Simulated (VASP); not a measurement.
A convergence study with VASP on Ti (hcp): one setting is varied, all else stays as given below, so the limit is that of these other settings. The cell's lengths are 1 % over those of the tabulated start and one atom is moved, so it is off equilibrium.

```yaml
crystal:
  lattice:
    - [1.48975, -2.58032, 0.00000]
    - [1.48975, 2.58032, 0.00000]
    - [0.00000, 0.00000, 4.72680]
  atoms:
    - { symbol: Ti, position: [0.33333, 0.66667, 0.25000] }
    - { symbol: Ti, position: [0.68701, 0.35367, 0.75000] }
```

All values below come from PBE GGA, VASP's PBE PAW potentials (set 64) (plane waves; VASP). The tightest run used: 850 eV cut-off, 16×16×9 Γ-centred mesh, first-order Methfessel-Paxton smearing of 0.10 eV, potentials Ti_sv.

```json
[
 {"setting": "ENCUT = 150", "E (eV/atom)": "-6.2232", "pressure (GPa)": "-226.19", "largest force (eV/Å)": "0.149", "plane waves": "162"},
 {"setting": "ENCUT = 200", "E (eV/atom)": "-7.7030", "pressure (GPa)": "-44.11", "largest force (eV/Å)": "0.126", "plane waves": "248"},
 {"setting": "ENCUT = 250", "E (eV/atom)": "-7.7988", "pressure (GPa)": "-8.89", "largest force (eV/Å)": "0.100", "plane waves": "342"},
 {"setting": "ENCUT = 300", "E (eV/atom)": "-7.8040", "pressure (GPa)": "-4.86", "largest force (eV/Å)": "0.099", "plane waves": "446"},
 {"setting": "ENCUT = 350", "E (eV/atom)": "-7.8080", "pressure (GPa)": "-5.49", "largest force (eV/Å)": "0.100", "plane waves": "558"},
 {"setting": "ENCUT = 400", "E (eV/atom)": "-7.8146", "pressure (GPa)": "-5.44", "largest force (eV/Å)": "0.097", "plane waves": "683"}
]
```

Question: These are the cheaper rows. Estimate the results at ENCUT = 850, and how far the last row shown lies from them.

Answer: 
```tsv
quantity	tightest run	last row shown is off by
E (eV/atom)	-7.8230	0.0084
pressure (GPa)	-4.73	-0.71
largest force (eV/Å)	0.098	0.000
```

Left out are rungs that failed or repeat a setting and relaxations that didn't move; long series are thinned to 24 rows.

The compound is Ti in the hcp structure. The cell was not relaxed at this level, it is distorted from the ideal structure.
